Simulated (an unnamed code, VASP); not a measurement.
# InSe: VASP beside the unnamed code, part 2 of 3

Aim: how closely do two programs agree when they are given the same cell, functional and k mesh? The cell is taken from a series of runs on this material, whose earlier steps may have relaxed, scaled, displaced or heated it; both programs get it as it stands.

VASP 6.6.1 and the unnamed code.

So far: The structure; the unnamed code: zone-centre phonons, PBEsol.

## 3. VASP: zone-centre phonons, PBEsol

Level of this step: PBEsol; plane waves and PAW (In_d, Se) (VASP).

The same cell, functional and mesh now go to VASP, with its own data sets.

Lines of VASP's logs that name or quote its potential files are left out.

INCAR

```
SYSTEM = InSe
PREC = Accurate
ENCUT = 500
EDIFF = 1E-08
NELM = 120
ISMEAR = 0
SIGMA = 0.01
LREAL = .FALSE.
ALGO = Normal
GGA = PS
NBANDS = 25
LORBIT = 11
LWAVE = .FALSE.
LCHARG = .FALSE.
ISIF = 2
IBRION = 8
LASPH = .TRUE.
GGA_COMPAT = .FALSE.
EFERMI = MIDGAP
NELMDL = -8
KPAR = 2
```

POSCAR

```
InSe
1.0
    4.1958903663      0.0000000000      0.0000000000
   -2.0979451832      3.4607120465      0.0000000000
    0.0000000000      0.0000000000     34.0999600000
In Se
2 2
Direct
    0.3304394492      0.6608788985      0.3633359988
    0.3304394492      0.6608788985      0.2818260483
    0.6695605507      0.3391211015      0.3992955435
    0.6695605507      0.3391211015      0.2458665036
```

KPOINTS

```
Automatic mesh
0
Gamma
9 9 1
0 0 0
```

PAW data sets: In_d and Se (PBE family, release 64).

Launch:

```sh
$ mpirun -np 2 vasp_std
```

Output:

```text
[banner, memory and clock lines left out]
running    2 mpi-ranks, on    1 nodes
 distrk:  each k-point on    1 cores,    2 groups
 distr:  one band on    1 cores,    1 groups

 POSCAR found type information on POSCAR InSe
 POSCAR found :  2 types and       4 ions
|                                                                             |
|               ----> ADVICE to this user running VASP <----                  |
|                                                                             |
|     You enforced a specific xc type in the INCAR file but a different       |
|     [... a line on the potential file left out ...]
|     I HOPE YOU KNOW WHAT YOU ARE DOING!                                     |
|                                                                             |

 LDA part: xc-table for (Slater+PW92), standard interpolation
 POSCAR, INCAR and KPOINTS ok, starting setup
 FFT: planning ... GRIDC
 FFT: planning ... GRID_SOFT
 FFT: planning ... GRID
 WAVECAR not read
 entering main loop
       N       E                     dE             d eps       ncg     rms          rms(c)
DAV:   1     0.297657457244E+03    0.29766E+03   -0.14310E+04  1418   0.111E+03
DAV:   2     0.180238817147E+02   -0.27963E+03   -0.27628E+03  1532   0.282E+02
DAV:   3    -0.149246072039E+02   -0.32948E+02   -0.32746E+02  1652   0.121E+02
DAV:   4    -0.159636122614E+02   -0.10390E+01   -0.10376E+01  1565   0.275E+01
DAV:   5    -0.160031655920E+02   -0.39553E-01   -0.39550E-01  1889   0.470E+00
DAV:   6    -0.160040999108E+02   -0.93432E-03   -0.93431E-03  1922   0.671E-01
DAV:   7    -0.160041205521E+02   -0.20641E-04   -0.20641E-04  1962   0.810E-02
DAV:   8    -0.160041210356E+02   -0.48349E-06   -0.48338E-06  1889   0.121E-02    0.616E+00
DAV:   9    -0.155437781300E+02    0.46034E+00   -0.98762E-01  1673   0.168E+01    0.374E+00
DAV:  10    -0.155113075423E+02    0.32471E-01   -0.46151E-01  1800   0.534E+00    0.827E-01
DAV:  11    -0.155059015775E+02    0.54060E-02   -0.47335E-02  1913   0.266E+00    0.536E-01
DAV:  12    -0.155061863801E+02   -0.28480E-03   -0.64636E-03  1377   0.411E-01    0.114E-01
DAV:  13    -0.155061374380E+02    0.48942E-04   -0.48990E-04  2018   0.239E-01    0.660E-02
DAV:  14    -0.155061453357E+02   -0.78977E-05   -0.27479E-04  1446   0.880E-02    0.183E-02
[...]
DAV:  24    -0.155063422251E+02   -0.40309E-06   -0.10759E-09  1185   0.245E-04    0.190E-04
DAV:  25    -0.155063435197E+02   -0.12946E-05   -0.23743E-08  1008   0.329E-04    0.652E-05
DAV:  26    -0.155063438803E+02   -0.36058E-06   -0.19823E-09  1131   0.237E-04    0.561E-05
DAV:  27    -0.155063442651E+02   -0.38479E-06   -0.47538E-09  1019   0.183E-04    0.435E-05
DAV:  28    -0.155063443328E+02   -0.67676E-07    0.80947E-10  1164   0.120E-04    0.260E-05
DAV:  29    -0.155063443750E+02   -0.42200E-07    0.10395E-09   964   0.797E-05    0.104E-05
DAV:  30    -0.155063443876E+02   -0.12633E-07    0.11774E-09   897   0.477E-05    0.573E-06
DAV:  31    -0.155063443916E+02   -0.40618E-08    0.12011E-09   857   0.395E-05
   1 F= -.15506344E+02 E0= -.15506344E+02  d E =0.000000E+00
 Linear response reoptimize wavefunctions to high precision
DAV:   1    -0.155063443949E+02   -0.32969E-08    0.12033E-09   958   0.224E-05
DAV:   2    -0.155063443948E+02    0.11278E-09    0.12020E-09   822   0.129E-05
DAV:   3    -0.155063443947E+02    0.87311E-10    0.12097E-09   743   0.800E-06
 Linear response DOF=           6
 Linear response progress:
  Degree of freedom:   1/  6
       N       E                     dE             d eps       ncg     rms          rms(c)
RMM:   1    -0.232163875539E+00   -0.23216E+00   -0.10982E-01  2912   0.430E+00
RMM:   2    -0.234048402951E+00   -0.18845E-02   -0.17424E-02  3255   0.103E+00    0.959E-02
RMM:   3    -0.234139828236E+00   -0.91425E-04   -0.23442E-03  3694   0.339E-01    0.374E-02
RMM:   4    -0.234032265400E+00    0.10756E-03   -0.22054E-04  3800   0.116E-01    0.284E-02
RMM:   5    -0.234016284435E+00    0.15981E-04   -0.37358E-05  3825   0.435E-02    0.556E-03
RMM:   6    -0.234003645103E+00    0.12639E-04   -0.51032E-06  4058   0.181E-02    0.226E-03
RMM:   7    -0.234001589301E+00    0.20558E-05    0.50320E-07  4065   0.620E-03    0.166E-03
RMM:   8    -0.233995653643E+00    0.59357E-05    0.23070E-06  3733   0.293E-03    0.654E-04
RMM:   9    -0.233997974054E+00   -0.23204E-05   -0.27368E-08  4028   0.146E-03    0.308E-04
RMM:  10    -0.233998206363E+00   -0.23231E-06    0.34948E-07  4530   0.689E-04    0.342E-04
RMM:  11    -0.233998202412E+00    0.39516E-08    0.23457E-07  4090   0.345E-04    0.356E-04
RMM:  12    -0.233998398342E+00   -0.19593E-06    0.49352E-08  4087   0.199E-04    0.380E-04
RMM:  13    -0.234000377260E+00   -0.19789E-05    0.88210E-08  3820   0.229E-04    0.126E-03
RMM:  14    -0.233996879393E+00    0.34979E-05    0.69019E-08  4365   0.364E-04    0.992E-04
RMM:  15    -0.233998108356E+00   -0.12290E-05    0.94781E-09  3341   0.137E-04    0.200E-04
RMM:  16    -0.233998368147E+00   -0.25979E-06    0.24250E-08  3902   0.736E-05    0.203E-05
RMM:  17    -0.233998212654E+00    0.15549E-06    0.97626E-09  3650   0.371E-05    0.806E-05
RMM:  18    -0.233998276513E+00   -0.63859E-07    0.71128E-09  3927   0.246E-05    0.339E-05
RMM:  19    -0.233998349822E+00   -0.73309E-07    0.73568E-09  4043   0.208E-05    0.996E-06
[...]
RMM:   2    -0.252935542725E+00   -0.22910E-02   -0.22306E-02  1933   0.117E+00    0.131E-01
RMM:   3    -0.252892763375E+00    0.42779E-04   -0.31205E-03  2313   0.424E-01    0.587E-02
RMM:   4    -0.252688844045E+00    0.20392E-03   -0.33029E-04  2341   0.126E-01    0.403E-02
RMM:   5    -0.252556053869E+00    0.13279E-03   -0.53439E-05  2295   0.529E-02    0.171E-02
RMM:   6    -0.252512203418E+00    0.43850E-04   -0.19946E-05  2361   0.264E-02    0.525E-03
RMM:   7    -0.252528053742E+00   -0.15850E-04   -0.37520E-06  2297   0.939E-03    0.329E-03
RMM:   8    -0.252535951604E+00   -0.78979E-05   -0.25358E-06  2358   0.513E-03    0.204E-03
RMM:   9    -0.252535840001E+00    0.11160E-06   -0.84489E-08  2478   0.195E-03    0.215E-03
RMM:  10    -0.252533737872E+00    0.21021E-05   -0.18943E-07  2153   0.102E-03    0.481E-03
RMM:  11    -0.252533484224E+00    0.25365E-06    0.58451E-07  2115   0.125E-03    0.960E-04
RMM:  12    -0.252533302490E+00    0.18173E-06    0.32718E-08  2453   0.588E-04    0.724E-04
RMM:  13    -0.252533410413E+00   -0.10792E-06   -0.18189E-07  2195   0.287E-04    0.324E-04
RMM:  14    -0.252533042429E+00    0.36798E-06   -0.68679E-08  2282   0.343E-04    0.369E-04
RMM:  15    -0.252533183726E+00   -0.14130E-06    0.11855E-07  2456   0.125E-04    0.373E-04
RMM:  16    -0.252533419674E+00   -0.23595E-06    0.17118E-07  2375   0.141E-04    0.279E-04
RMM:  17    -0.252533433367E+00   -0.13693E-07   -0.44386E-09  2448   0.771E-05    0.176E-04
RMM:  18    -0.252533368403E+00    0.64965E-07    0.31932E-08  2462   0.415E-05    0.859E-05
RMM:  19    -0.252533319835E+00    0.48567E-07    0.18763E-08  2498   0.342E-05    0.185E-05
RMM:  20    -0.252533320030E+00   -0.19477E-09    0.25327E-08  2490   0.205E-05    0.997E-06
 first order change of Fermi-energy   0.27080E+00
 force on displaced ion       1 direction 3 :   0.000  -0.244 -10.853
 Linear response progress:
  Degree of freedom:   4/  6
       N       E                     dE             d eps       ncg     rms          rms(c)
RMM:   1    -0.831094270283E-01   -0.83109E-01    0.82746E-02  4153   0.148E+00
RMM:   2    -0.805717517089E-01    0.25377E-02   -0.14633E-03  3054   0.503E-01    0.117E-01
RMM:   3    -0.811301498335E-01   -0.55840E-03   -0.10657E-03  3791   0.200E-01    0.475E-02
RMM:   4    -0.813159090679E-01   -0.18576E-03   -0.13767E-04  3764   0.643E-02    0.156E-02
RMM:   5    -0.813779349521E-01   -0.62026E-04   -0.12973E-05  3953   0.218E-02    0.676E-03
RMM:   6    -0.813680961863E-01    0.98388E-05   -0.16455E-06  3904   0.707E-03    0.223E-03
RMM:   7    -0.813699489485E-01   -0.18528E-05   -0.47982E-07  3980   0.223E-03    0.835E-04
RMM:   8    -0.813732089275E-01   -0.32600E-05   -0.64987E-08  3908   0.103E-03    0.303E-04
RMM:   9    -0.813735248372E-01   -0.31591E-06    0.34697E-07  4122   0.362E-04    0.109E-04
RMM:  10    -0.813733886536E-01    0.13618E-06   -0.30703E-08  4239   0.147E-04    0.199E-05
RMM:  11    -0.813734193707E-01   -0.30717E-07   -0.69038E-08  4277   0.542E-05    0.134E-05
RMM:  12    -0.813734133940E-01    0.59767E-08    0.10969E-08  3927   0.248E-05    0.712E-06
 first order change of Fermi-energy  -0.10453E-03
 force on displaced ion       3 direction 1 :  -4.821  -0.005   0.001
 Linear response progress:
  Degree of freedom:   5/  6
       N       E                     dE             d eps       ncg     rms          rms(c)
RMM:   1    -0.823804477147E-01   -0.82380E-01    0.79316E-02  2516   0.147E+00
RMM:   2    -0.799257187255E-01    0.24547E-02   -0.15730E-03  1868   0.502E-01    0.113E-01
RMM:   3    -0.804688466903E-01   -0.54313E-03   -0.10306E-03  2309   0.199E-01    0.467E-02
RMM:   4    -0.806502566730E-01   -0.18141E-03   -0.13981E-04  2309   0.655E-02    0.153E-02
RMM:   5    -0.807127908643E-01   -0.62534E-04   -0.14136E-05  2421   0.219E-02    0.654E-03
RMM:   6    -0.807059757327E-01    0.68151E-05   -0.14534E-06  2385   0.639E-03    0.217E-03
RMM:   7    -0.807073359533E-01   -0.13602E-05   -0.15955E-07  2391   0.218E-03    0.820E-04
RMM:   8    -0.807105550808E-01   -0.32191E-05   -0.15683E-08  2317   0.999E-04    0.289E-04
RMM:   9    -0.807108507003E-01   -0.29562E-06    0.21401E-07  2524   0.372E-04    0.168E-04
RMM:  10    -0.807108036589E-01    0.47041E-07   -0.14629E-07  2651   0.130E-04    0.114E-04
RMM:  11    -0.807106833273E-01    0.12033E-06    0.16662E-08  2123   0.688E-05    0.336E-05
RMM:  12    -0.807106118415E-01    0.71486E-07   -0.68829E-08  2428   0.364E-05    0.103E-05
RMM:  13    -0.807106241440E-01   -0.12303E-07   -0.21573E-08  2452   0.202E-05    0.480E-06
RMM:  14    -0.807106130745E-01    0.11070E-07    0.26603E-08  2360   0.159E-05    0.255E-06
RMM:  15    -0.807106131580E-01   -0.83551E-10    0.37697E-09  2245   0.133E-05    0.384E-06
 first order change of Fermi-energy   0.96187E-03
 force on displaced ion       3 direction 2 :   0.000  -5.006  -0.263
 Linear response progress:
  Degree of freedom:   6/  6
       N       E                     dE             d eps       ncg     rms          rms(c)
RMM:   1    -0.110920635441E+00   -0.11092E+00    0.91425E-02  2453   0.147E+00
RMM:   2    -0.109558639951E+00    0.13620E-02   -0.17219E-03  1906   0.449E-01    0.115E-01
RMM:   3    -0.109590907537E+00   -0.32268E-04   -0.58137E-04  2270   0.190E-01    0.465E-02
RMM:   4    -0.109592812994E+00   -0.19055E-05   -0.12245E-04  2387   0.576E-02    0.223E-02
RMM:   5    -0.109576392120E+00    0.16421E-04   -0.34795E-05  2388   0.307E-02    0.878E-03
RMM:   6    -0.109560361434E+00    0.16031E-04   -0.12409E-05  2240   0.111E-02    0.582E-03
RMM:   7    -0.109556812276E+00    0.35492E-05    0.91843E-07  2452   0.369E-03    0.474E-03
RMM:   8    -0.109558922688E+00   -0.21104E-05   -0.10450E-06  2281   0.195E-03    0.136E-03
RMM:   9    -0.109557699760E+00    0.12229E-05    0.52347E-07  2407   0.146E-03    0.341E-04
RMM:  10    -0.109557904783E+00   -0.20502E-06   -0.58393E-07  2431   0.517E-04    0.530E-04
RMM:  11    -0.109558682319E+00   -0.77754E-06   -0.80240E-08  2236   0.381E-04    0.151E-04
RMM:  12    -0.109558869646E+00   -0.18733E-06   -0.29783E-07  2441   0.170E-04    0.235E-04
RMM:  13    -0.109560235284E+00   -0.13656E-05    0.13997E-07  2385   0.384E-04    0.137E-04
RMM:  14    -0.109560397104E+00   -0.16182E-06   -0.38300E-09  2368   0.134E-04    0.168E-04
RMM:  15    -0.109560393082E+00    0.40216E-08    0.17650E-08  2385   0.786E-05    0.285E-05
 first order change of Fermi-energy  -0.34348E+00
 force on displaced ion       3 direction 3 :   0.000  -0.271  -6.017
 Linear response finished
```

(Continued in part 3 of 3.)

[Lines on the potential files, build, host, timing and source positions are cut from VASP's logs without a mark.]

[Logs are printed without paths, hosts, clocks, repeated set-up lines and the standing remarks that a program may print on its own settings, such as how far it seeks lower states.]

[Hosts, paths, dates, database ids (printed as entryN), source tags and the programs' standing remarks are cut or masked in the printed files.]

[VASP runs that did not converge can be left out without a line of their own.]
